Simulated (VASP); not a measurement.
Consider the following.

```
Cs
1.0
   -2.06957     2.06957     2.06957
    2.06957    -2.06957     2.06957
    2.06957     2.06957    -2.06957
Cs
1
Direct
  0.00000   0.00000   0.00000
```

The numbers are results of PBE GGA, VASP's PBE PAW potentials (set 64) (plane waves; VASP 6.6.1), not measurements. Settings: 500 eV cut-off, 12×12×12 Γ-centred mesh, first-order Methfessel-Paxton smearing of 0.10 eV, potentials Cs_sv.

Energy and stress use the plane-wave basis of the starting cell.

The ions, cell shape and volume at an external pressure of 20.0 GPa are relaxed. Give the cell that the relaxation ends in.

```
Cs
1.0
   -1.92990     1.92990     1.92990
    1.92990    -1.92990     1.92990
    1.92990     1.92990    -1.92990
Cs
1
Direct
  0.00000   0.00000   0.00000
```
Space group Im-3m (229), at a tolerance of 0.03 Å.

How do energy and volume change from the first to the last step?

The energy (σ→0) changes by +593.8 meV/atom and the volume by -18.9 %, in 5 ionic steps.

The crystal is Cs in the bcc structure. This run relaxes it under an external pressure of 20 GPa, where bcc is hypothetical: real caesium leaves this structure at much lower pressure. Symmetry was kept, so distortions that lower it aren't found.
